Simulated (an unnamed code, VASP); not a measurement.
# GeS (puckered GeS 3 layers, AA) in two plane-wave programs

Aim: how closely do two programs agree when they are given the same cell, functional and k mesh? The structure shown is the start of the unnamed-code relaxation below; VASP solves that cell, so the two are compared at the walk's first step.

Method: plane waves, with VASP 6.6.1 beside it; PBE with D3(BJ), in the unnamed code.

**1. The starting structure**

The cell holds 12 atoms: 6 Ge and 6 S. Cell: a = 4.470 Å, b = 3.670 Å, c = 57.620 Å, α = 90.0°, β = 90.0°, γ = 90.0°. Vacuum lies along c.

**2. The unnamed code: relaxation, PBE with D3(BJ)**

The unnamed code runs on its default PAW (the set named soft_2) files.

The two programs are compared at the cell with which this relaxation starts, whose forces are those of its first step.

input.yaml

```yaml
crystal:
  lattice:
    - [4.47, 0.0, 0.0]
    - [0.0, 3.67, 0.0]
    - [0.0, 0.0, 57.6200000024]
  atoms:
    - { symbol: Ge, position: [0.06, 0.0, 0.3844151336] }
    - { symbol: S, position: [0.44, 0.5, 0.3861506422] }
    - { symbol: S, position: [0.94, 0.0, 0.4250260326] }
    - { symbol: Ge, position: [0.56, 0.5, 0.4267615411] }
    - { symbol: Ge, position: [0.06, 0.0, 0.4788267963] }
    - { symbol: S, position: [0.44, 0.5, 0.4805623048] }
    - { symbol: S, position: [0.94, 0.0, 0.5194376952] }
    - { symbol: Ge, position: [0.56, 0.5, 0.5211732037] }
    - { symbol: Ge, position: [0.06, 0.0, 0.5732384589] }
    - { symbol: S, position: [0.44, 0.5, 0.5749739674] }
    - { symbol: S, position: [0.94, 0.0, 0.6138493578] }
    - { symbol: Ge, position: [0.56, 0.5, 0.6155848664] }
  periodic: [true, true, false]
kpoints:
  mp_grid: { grid: [8, 8, 1] }
hamiltonian:
  xc: pbe
  dispersion: d3bj
scf:
  occupations: { method: fermi_dirac, width: 0.05 }
  convergence: { dr2_threshold: 1.0e-09 }
relax:
  f_tol: 0.004
  max_steps: 90
  cell: {}
output:
  write_potential: true
  write_density: true
  volumetric_format: npy
```

Started as:

```console
$ dft run input.yaml --threads 4 --pin off --max-ram 8192MiB --backend cpu --events-out ev --progress --plain --runs-dir out
```

Numbers of over 12 decimals in the logs are rounded to 6 here.

The log of the run:

```text
Warning: relax.cell: scf.convergence.dr2_threshold = 1e-9 eV is looser than the 2.20660274299e-10 eV advised for a relaxation that steers and ends on the stress (1e-10 eV for each atom of the cell: 12, times the square of relax.cell.stress_2d_tol = 0.05 N/m over 23.3 Å (the atoms' height at the walk's start and 5 Å past either face), 2.144e-2 GPa, over a crystal's default 0.05). What an SCF threshold leaves in a stress goes as its square root, and in the free energy as the threshold itself, and one threshold admits the most on a small cell: [figures from the program's tests cut] Set scf.convergence.dr2_threshold to 2.20660274299e-10 eV or tighter. [rest of the remark cut]
Engine: dft, x86_64-unknown-linux-gnu
Pseudopotentials: kind: paw
Pseudopotential: Ge, paw, valence charge 14, recommended cutoff 420 eV (normal), Ge.paw
Pseudopotential: S, paw, valence charge 6, recommended cutoff 420 eV (normal), S.paw
Functional definition: PBE
  parameter kappa = 0.804
  parameter beta = 0.066725
  exchange = pbe_x(kappa = kappa, mu = beta*pi^2/3)
  correlation = pbe_c(beta = beta)
Crystal: 12 atoms, lattice volume = 945.250 Å³
Basis set: ecut = 420 eV, 18535 PW (Γ), exchange–correlation on 60×50×800 points (8 copies of the dense FFT grid, shifted against one another)
Bands: 72, of which v1, the nominal top of the filled ones, is band 60 counted from 1 (59 counted from 0)
Symmetry: 4 space group operations
Space group: Pmn21 (ITA 31), of the structure as read, at distance tolerance 9.8e-5 Å
k-points: 25 of 64 (time reversal used)
Non-local potential: Ge, projectors of the file, l = 0: 2, l = 1: 2, l = 2: 3, l = 3: 1
Non-local potential: S, projectors of the file, l = 0: 2, l = 1: 2, l = 2: 2
PAW form: soft (Blöchl's): semilocal exchange-correlation on the pseudo side does not see the compensation charge
PAW one-centre angular grid: Ge, 590 points (default); XC on 64 Gauss nodes
PAW one-centre angular grid: S, 110 points (default); XC on 64 Gauss nodes
Initial density: superposition of atomic densities (neutral atoms: chi_scale 0, normalization atom), corrected by the library's trained network
Initial wavefunctions: pseudopotential atomic-orbital guess
Functional: x = pbe(κ = 0.804, μ = 0.219515), c = pbe(β = 0.066725)
SCF iter   1: F=—  HF=-31188.282374 eV  |F-HF|=—  |Δ(HF+E_count)|=         —  Δρ=1.15e-3  dr2=3.74e-2  ethr=1.77e-3  ⟨swp⟩=9.3  Hψ=8258  notcnv=0
preconditioner: auto → Resta (q_TF=auto, 1.934 Å⁻¹)  ε∞=2.2  [insulator: Δε(μ)=0.948 eV  Ē_g=8.671 eV  σ=0.050 eV  W_gap=1.00  n_scr=118 (ndim 8)  ℏωp=9.4 eV  f_vac=0.702  D(μ)=0.00/eV (n_scr^D=0)  ε∞_Penn≈2.2  vacuum switching on, ρ_ref=5.5e-3 e/Å³]
SCF iter   2: F=—  HF=-31188.277073 eV  |F-HF|=—  |Δ(HF+E_count)|=   5.30e-3  Δρ=7.51e-4  dr2=3.50e-2  ethr=3.11e-5  ⟨swp⟩=4.1  Hψ=5008  notcnv=0  defer=98
SCF iter   3: F=—  HF=-31188.273805 eV  |F-HF|=—  |Δ(HF+E_count)|=   3.27e-3  Δρ=4.45e-4  dr2=3.22e-3  ethr=2.91e-5  ⟨swp⟩=2.3  Hψ=2228  notcnv=0  defer=98
SCF iter   4: F=—  HF=-31188.274344 eV  |F-HF|=—  |Δ(HF+E_count)|=   5.40e-4  Δρ=1.52e-4  dr2=2.74e-4  ethr=2.69e-6  ⟨swp⟩=3.6  Hψ=3112  notcnv=0  defer=98
SCF iter   5: F=—  HF=-31188.274442 eV  |F-HF|=—  |Δ(HF+E_count)|=   9.83e-5  Δρ=4.72e-5  dr2=2.68e-5  ethr=2.28e-7  ⟨swp⟩=3.2  Hψ=3753  notcnv=0  defer=98
SCF iter   6: F=—  HF=-31188.274508 eV  |F-HF|=—  |Δ(HF+E_count)|=   6.51e-5  Δρ=1.40e-5  dr2=2.22e-6  ethr=2.23e-8  ⟨swp⟩=2.4  Hψ=3300  notcnv=0  defer=98
SCF iter   7: F=—  HF=-31188.274211 eV  |F-HF|=—  |Δ(HF+E_count)|=   2.96e-4  Δρ=5.83e-6  dr2=3.19e-7  ethr=1.85e-9  ⟨swp⟩=2.9  Hψ=3749  notcnv=0  defer=104
SCF iter   8: F=—  HF=-31188.274212 eV  |F-HF|=—  |Δ(HF+E_count)|=   4.39e-7  Δρ=1.73e-6  dr2=2.61e-8  ethr=2.66e-10  ⟨swp⟩=3.0  Hψ=3568  notcnv=0  defer=104
SCF iter   9: F=—  HF=-31188.274212 eV  |F-HF|=—  |Δ(HF+E_count)|=   7.11e-8  Δρ=5.65e-7  dr2=4.09e-9  ethr=2.18e-11  ⟨swp⟩=3.0  Hψ=3561  notcnv=0  defer=104
SCF iter  10: F=-31188.274212 eV  HF=-31188.274212 eV  |F-HF|=4.88e-9  |Δ(HF+E_count)|=   3.11e-9  Δρ=1.46e-7  dr2=1.84e-10  ethr=1.00e-12  ⟨swp⟩=10.2  Hψ=11946  notcnv=0
[...]
dispersion: the relaxed geometry stands within reach of a switch of an atom's C6, across which e_disp changes (each atom's share, over what another start of this relaxation can change, by strains that relax.cell.fix and crystal.periodic leave, which move a neighbour at the mean distance by 0.05 Å at the most, and each atom moved with its periodic images by 0.025 Å at the most, and none along a coordinate that relax.constraints holds: site 3 (Ge), some 0.03 eV, crossed with nearer neighbours; site 4 (Ge), some 0.03 eV, crossed with nearer neighbours; site 7 (Ge), some 0.03 eV, crossed with nearer neighbours; [rest of the remark cut]
SCF converged after 7 iterations
Free energy (F): -31188.624688 eV
Harris-Foulkes:  -31188.624688 eV  (|F-HF|=7.98e-8)
Internal energy: -31188.624684 eV  (E = F + TS)
E sigma→0 (E₀):  -31188.624686 eV
Entropy (-TS):   -0.000005 eV (-0.000 meV/atom)
Fermi energy:    -4.322847 eV
--- Per-component energies (eV) ---
  E_band       = -2372.251174
  E_kinetic    = 1292.342971
  E_local      = -759335.954043  (includes V_loc(G=0)·N_el)
  E_nonlocal   = 2656.223217
  E_hartree    = 377885.814990
  E_xc         = -1032.011593
  E_vxc        = -905.219632  (∫ρ·V_xc dr)
  E_paw        = -15690.678053  (= ΣΔE_a)
  E_vpaw       = -1851.275295  (= ΣTr[D̂ρ^β])
  E_aug_tail   = 0.001741  (compensation charges beyond the density's cutoff)
  E_ewald      = 363039.053308
  E_disp       = -3.417222  (pairwise vdW)
  E_smearing   = -0.000005  (= −TS)
  E_closure    = 0.000000  (closes the sum)
  Σ components = -31188.624688   (vs F -31188.624688, Δ=0.00e0)
--- Forces (eV/Å), atoms counted from 1 ---
  atom   1  Ge     0.00050475     0.00000000     0.00089526
  atom   2  S      0.00035862     0.00000000    -0.00002586
  atom   3  S     -0.00035398     0.00000000    -0.00034402
  atom   4  Ge    -0.00046008     0.00000000    -0.00109304
  atom   5  Ge    -0.00101111    -0.00000000     0.00106914
  atom   6  S      0.00095970     0.00000000    -0.00040561
  atom   7  S      0.00095970     0.00000000     0.00040561
  atom   8  Ge    -0.00101111    -0.00000000    -0.00106914
  atom   9  Ge    -0.00046008     0.00000000     0.00109304
  atom  10  S     -0.00035398     0.00000000     0.00034402
  atom  11  S      0.00035862     0.00000000     0.00002586
  atom  12  Ge     0.00050475     0.00000000    -0.00089526
  max |Σ_I F_I| component: 4.20e-6 eV/Å
--- 2D stress c σ (N/m, compression-positive) ---
        0.008065      -0.000000       0.000000
       -0.000000      -0.010135      -0.000000
        0.000000       0.000000       0.000000
  P = ½ c Tr σ = -0.0010 N/m
--- Band table (eV; the first three rows and the last of 25) ---
  k-point 0: bands = [... 56 lower, -6.2120, -5.3147, -5.0999, -4.9715, -3.8692, -2.7485, -2.0814, -2.0675, ... 8 higher]
  k-point 1: bands = [... 56 lower, -5.9689, -5.3291, -5.1508, -5.0752, -3.7303, -2.6311, -1.8009, -1.6844, ... 8 higher]
  k-point 2: bands = [... 56 lower, -5.6383, -5.4651, -5.4123, -5.3297, -3.3461, -2.9162, -2.6578, -2.5418, ... 8 higher]
  k-point 24: bands = [... 56 lower, -6.4096, -6.4096, -6.2296, -6.2296, -2.3036, -2.3036, -1.3963, -1.3963, ... 8 higher]
  the weakly bound empty levels are not read free of the cell's end (no_gap_told)
--- Relaxed structure (19 steps of the walk, 17 accepted, 1 SCFs on fresh bases) ---
  F+E_penalty+E_count = -31188.62468830 eV   max|allowed force component| = 1.093e-3 eV/Å   (the final SCF, on the basis selected at the relaxed cell)
  cell:  # Å, volume = 911.0262 Å³
    - [4.227761, 0.0, 0.0]
    - [0.0, 3.739790, 0.0]
    - [0.0, 0.0, 57.6200000024]
  atoms:
    - { symbol: Ge, position: [0.220209, 0, 0.382551] }
    - { symbol: S, position: [0.607935, 0.5, 0.385899] }
    - { symbol: S, position: [1.112800, 0, 0.423555] }
    - { symbol: Ge, position: [0.723510, 0.5, 0.427042] }
    - { symbol: Ge, position: [-0.276380, 0, 0.477586] }
    - { symbol: S, position: [0.111926, 0.5, 0.481172] }
    - { symbol: S, position: [0.611926, 0, 0.518828] }
    - { symbol: Ge, position: [0.223620, 0.5, 0.522414] }
    - { symbol: Ge, position: [0.223510, 0, 0.572958] }
    - { symbol: S, position: [0.612800, 0.5, 0.576445] }
    - { symbol: S, position: [1.107935, 0, 0.614101] }
    - { symbol: Ge, position: [0.720209, 0.5, 0.617449] }
```

Elapsed: 27 min, on 4 threads of Intel Xeon at 2.50GHz (Skylake/Cascade Lake), shared host; peak memory 2.5 GiB.

(Part 1 of 2 ends here.)

[Lines on the potential files, build, host, timing and source positions are cut from VASP's logs without a mark.]

[Logs are printed without paths, hosts, clocks, repeated set-up lines and the standing remarks that a program may print on its own settings, such as how far it seeks lower states.]

[Hosts, paths, dates, database ids (printed as entryN), source tags and the programs' standing remarks are cut or masked in the printed files.]

[VASP runs that did not converge can be left out without a line of their own.]
